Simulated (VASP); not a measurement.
A convergence study with VASP on Fe3Si (space group Fm-3m): one setting is varied, all else stays as given below, so the limit is that of these other settings.

```
Fe3Si
1.0
    0.00000     2.81370     2.81370
    2.81370     0.00000     2.81370
    2.81370     2.81370     0.00000
Fe Si
3 1
Cartesian
  4.22054   4.22054   4.22054
  1.40685   1.40685   1.40685
  2.81370   2.81370   2.81370
  0.00000   0.00000   0.00000
```

These are PBEsol GGA, VASP's PBE PAW potentials (set 64) (plane waves; VASP) values and carry that method's errors. The tightest run used: 550 eV cut-off, 19×19×19 Γ-centred mesh, first-order Methfessel-Paxton smearing of 0.10 eV, potentials Fe Si.

The settings run are 1×1×1 mesh; 2×2×2 mesh; 3×3×3 mesh; 4×4×4 mesh; 5×5×5 mesh; 6×6×6 mesh; 7×7×7 mesh; 8×8×8 mesh; 9×9×9 mesh; 10×10×10 mesh; 11×11×11 mesh; 12×12×12 mesh; 13×13×13 mesh; 14×14×14 mesh; 15×15×15 mesh; 16×16×16 mesh; 17×17×17 mesh; 18×18×18 mesh; 19×19×19 mesh. From which on does the energy per atom stay within 0.01 eV/atom of the tightest run?

From 2×2×2 mesh on: it is off by 0.0025 there and by no more than 0.01 in any finer run, while 1×1×1 mesh is off by 0.9864. This holds for the energy alone, and the close match at 2×2×2 is partly chance: the moment there is 6.498 μB against 5.097 in the tightest run, and the pressure -5.89 GPa against -10.87.
```
setting        E (eV/atom)  pressure (GPa)  moment (μB)  irreducible k-points  difference judged (eV/atom)
-------------  -----------  --------------  -----------  --------------------  ---------------------------
1×1×1 mesh         -7.5140          -26.37        4.000                     1                       0.9864
2×2×2 mesh         -8.5030           -5.89        6.498                     3                       0.0025
3×3×3 mesh         -8.4941          -12.49        4.656                     4                       0.0064
4×4×4 mesh         -8.4973          -10.87        5.101                     8                       0.0032
5×5×5 mesh         -8.4975          -10.83        5.085                    10                       0.0030
6×6×6 mesh         -8.5012          -10.67        5.154                    16                       0.0007
7×7×7 mesh         -8.5023          -10.89        5.097                    20                       0.0018
8×8×8 mesh         -8.5006          -11.17        5.017                    29                       0.0002
9×9×9 mesh         -8.4997          -10.96        5.066                    35                       0.0008
10×10×10 mesh      -8.5005          -10.72        5.134                    47                       0.0001
11×11×11 mesh      -8.5008          -10.95        5.077                    56                       0.0003
12×12×12 mesh      -8.5004          -10.92        5.080                    72                       0.0001
13×13×13 mesh      -8.5003          -10.91        5.084                    84                       0.0002
14×14×14 mesh      -8.5003          -10.84        5.103                   104                       0.0001
15×15×15 mesh      -8.5006          -10.85        5.101                   120                       0.0001
16×16×16 mesh      -8.5005          -10.87        5.094                   145                       0.0000
17×17×17 mesh      -8.5005          -10.86        5.098                   165                       0.0000
18×18×18 mesh      -8.5005          -10.88        5.094                   195                       0.0000
19×19×19 mesh      -8.5005          -10.87        5.097                   220                       0.0000
```

Left out are rungs that failed or repeat a setting and relaxations that didn't move; long series are thinned to 24 rows.

The structure comes from a computed database's Fe3Si entry (Fm-3m); how it stands against other phases isn't given here. The cell was not relaxed at this level. The spin order is the one that the start imposed; others were not tried in this run.
